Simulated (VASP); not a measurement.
# AlBiH2 in VASP: notebook, part 2 of 2

VASP 6.6.1. The steps go on from the part before.

## (3) Single point, PBE+D3(BJ)

This run uses another cell than the first one, of 144.78 Å³/atom, 1.083 times its volume.

File INCAR:

```
SYSTEM = AlBiH2
PREC = Accurate ; ENCUT = 520
EDIFF = 1E-7 ; ISMEAR = 0
SIGMA = 0.1 ; LREAL = .FALSE.
LASPH = .TRUE. ; NELM = 60
ALGO = Fast ; ISIF = 2
LWAVE = .FALSE. ; LCHARG = .FALSE.
LDIPOL = .TRUE. ; IDIPOL = 3
DIPOL = 0.5 0.5 0.498 ; GGA = PE
IVDW = 12 ; NBANDS = 18
```

File KPOINTS:

```
Automatic mesh
0
G
  6 6 1
  0 0 0
```

File POSCAR:

```
AlBiH2
1.0
    4.5714172990      0.0000000000      0.0000000000
   -2.2857086495      3.9589635122      0.0000000000
    0.0000000000      0.0000000000     32.0000000000
Al Bi H
1 1 2
Direct
    0.3333333333      0.6666666667      0.5120848086
    0.6666666667      0.3333333333      0.4867098906
    0.3333333333      0.6666666667      0.5619185951
    0.6666666667      0.3333333333      0.4308492057
```

Potentials or basis: VASP PAW PBE potentials, release 64 (Al, Bi_d, H).

On the command line:

```bash
> cat potpaw_PBE.64/Al/POTCAR potpaw_PBE.64/Bi_d/POTCAR potpaw_PBE.64/H/POTCAR > POTCAR
> mpirun -np 1 vasp_std > vasp.out
```

Wall time 3.4 min (1 thread of Intel Xeon Platinum 8488C (Sapphire Rapids), shared host); peak memory 0.7 GiB.

The run converged. Its results:

```yaml
Free_energy: -13.7093 eV
Largest_force: 0.011 eV/Å
Band_gap_on_the_k_mesh: 1.11 eV, direct
Dispersion_energy_per_atom: -0.086 eV
```

Forces on the atoms (eV/Å):
```
Al   0.000  0.000 -0.002
Bi   0.000  0.000 -0.008
H    0.000  0.000 -0.001
H    0.000  0.000  0.011
```

Levels at points of the mesh, in eV from the valence-band top:
```tsv
k point	band 8	band 9	band 10	band 11	band 12	band 13
(0.00, 0.00, 0.00)	-2.13	0.00	0.00	1.11	3.48	4.07
(0.50, 0.00, 0.00)	-3.12	-1.92	-1.05	2.06	3.48	4.46
```

Caveat: spin-orbit coupling is left out, which as a rule narrows the gap of such compounds by several tenths of an eV. As with any semilocal functional, this PBE gap is likely too small.

## (4) Single point, PBE+D3(BJ)

File INCAR:

```
SYSTEM = AlBiH2
ALGO     = Fast           ! electronic algorithm
DIPOL    = 0.5 0.5 0.498
EDIFF    = 1E-6           ! SCF threshold, eV
ENCUT    = 520            ! plane-wave cutoff, eV
GGA      = PE             ! functional
IDIPOL   = 3            
ISIF     = 2              ! what is computed and relaxed
ISMEAR   = 0              ! smearing method
IVDW     = 12             ! dispersion correction
LASPH    = .TRUE.         ! aspherical terms in the spheres
LCHARG   = .TRUE.         ! write CHGCAR
LDIPOL   = .TRUE.       
LELF     = .TRUE.         ! ELF
LREAL    = .FALSE.        ! projectors in reciprocal space
LVACPOTAV= .TRUE.       
LVHAR    = .TRUE.       
LWAVE    = .FALSE.        ! write WAVECAR
NBANDS   = 18             ! bands
NELM     = 60             ! most SCF steps
PREC     = Accurate       ! precision mode
SIGMA    = 0.1            ! smearing width, eV
```

File KPOINTS:

```
k-points
0
G
  6 6 1
  0 0 0
```

File POSCAR:

```
AlBiH2
1.0
    4.3927700000      0.0000000000      0.0000000000
   -2.1963850000      3.8042504130      0.0000000000
    0.0000000000      0.0000000000     32.0000000000
Al Bi H
1 1 2
Direct
    0.3333333333      0.6666666667      0.5140104167
    0.6666666667      0.3333333333      0.4859895833
    0.3333333333      0.6666666667      0.5615104167
    0.6666666667      0.3333333333      0.4300520833
```

Potentials or basis: VASP PAW PBE potentials, release 64 (Al, Bi_d, H).

On the command line:

```bash
> cat potpaw_PBE.64/Al/POTCAR potpaw_PBE.64/Bi_d/POTCAR potpaw_PBE.64/H/POTCAR > POTCAR
> mpirun -np 1 vasp_std > vasp.out
```

OUTCAR:

```text
SYSTEM = AlBiH2
   EDIFF = 1E-6
   ENCUT = 520
   GGA = PE
   ISIF = 2
   ISMEAR = 0
   IVDW = 12
   LASPH = .TRUE.
   LREAL = .FALSE.
   NELM = 60
   PREC = Accurate
 IVDW          = 12

 ion  position               nearest neighbor table
   1  0.333  0.667  0.514-   3 1.52   2 2.69   2 2.69   2 2.69
   2  0.667  0.333  0.486-   4 1.79   1 2.69   1 2.69   1 2.69
   3  0.333  0.667  0.562-   1 1.52
   4  0.667  0.333  0.430-   2 1.79

  LATTYP: Found a hexagonal cell.
 ALAT       =     4.3927700000
 C/A-ratio  =     7.2846973550

  Lattice vectors:

 A1 = (   4.3927700000,   0.0000000000,   0.0000000000)
 A2 = (  -2.1963850000,   3.8042504130,   0.0000000000)
 A3 = (   0.0000000000,   0.0000000000,  32.0000000000)

Analysis of symmetry for initial positions (statically):
=====================================================================
 Subroutine PRICEL returns:
 Original cell was already a primitive cell.

 Routine SETGRP: Setting up the symmetry group for a
 hexagonal supercell.

 Subroutine GETGRP returns: Found  6 space group operations
 (whereof  6 operations were pure point group operations)
 out of a pool of 24 trial point group operations.
[... 158 lines left out ...]
 fundamental gap:      1.5139261551
 Fermi energy:        -3.3825265433

 k-point     1 :       0.0000    0.0000    0.0000
  band No.  band energies     occupation
      1     -25.9564      2.00000
      2     -25.8659      2.00000
      3     -25.8659      2.00000
      4     -25.8144      2.00000
      5     -25.8144      2.00000
      6     -15.1976      2.00000
[... 124 lines left out ...]
      5     -25.8055      2.00000
      6     -14.3405      2.00000
[... 10 lines left out ...]
     17       3.3724      0.00000
     18       3.5722      0.00000

------------------------ aborting loop because EDIFF is reached ----------------------------------------

 Edisp (eV)   -0.37601

 E8    (eV) :    -0.1760

  FORCE on cell =-STRESS in cart. coord.  units (eV):
  Direction    XX          YY          ZZ          XY          YZ          ZX
  --------------------------------------------------------------------------------------
  -------------------------------------------------------------------------------------
  Total       1.72243     1.72243     1.41346     0.00000     0.00000    -0.00000
  in kB       5.16052     5.16052     4.23484     0.00000     0.00000    -0.00000
  external pressure =        4.85 kB  Pullay stress =        0.00 kB

 VOLUME and BASIS-vectors are now :
 -----------------------------------------------------------------------------
  energy-cutoff  :      520.00
  volume of cell :      534.76
      direct lattice vectors                 reciprocal lattice vectors
     4.392770000  0.000000000  0.000000000     0.227646792  0.131431937  0.000000000
    -2.196385000  3.804250413  0.000000000     0.000000000  0.262863874  0.000000000
     0.000000000  0.000000000 32.000000000     0.000000000  0.000000000  0.031250000

 POSITION                                       TOTAL-FORCE (eV/Angst)
 -----------------------------------------------------------------------------------
     -0.00000      2.53617     16.44833        -0.000000      0.000000     -0.997960
      2.19639      1.26808     15.55167         0.000000     -0.000000     -0.192980
     -0.00000      2.53617     17.96833        -0.000000     -0.000000      1.065208
      2.19639      1.26808     13.76167        -0.000000      0.000000      0.125731
 -----------------------------------------------------------------------------------
    total drift:                               -0.000000     -0.000000     -0.001465

  FREE ENERGIE OF THE ION-ELECTRON SYSTEM (eV)
  ---------------------------------------------------
  free  energy   TOTEN  =       -13.6059535370 eV

  energy  without entropy=      -13.6059535370  energy(sigma->0) =      -13.60595354

 vacuum level on the upper side and lower side of the slab         1.550         0.815
```

Wall time 2.7 min (1 thread of Intel Xeon Platinum 8488C (Sapphire Rapids), shared host); peak memory 0.68 GiB.

What came out:

| Quantity | Value |
| --- | --- |
| Free energy | -13.6060 eV |
| Largest force | 1.065 eV/Å |
| Band gap on the k mesh | 1.51 eV, direct |
| Dispersion energy per atom | -0.094 eV |
| Ionisation potential of the upper face | 5.37 eV |

Forces on the atoms (eV/Å):
```
Al   0.000  0.000 -0.998
Bi   0.000  0.000 -0.193
H    0.000  0.000  1.065
H    0.000  0.000  0.126
```

Caveat: spin-orbit coupling is left out, which as a rule narrows the gap of such compounds by several tenths of an eV.
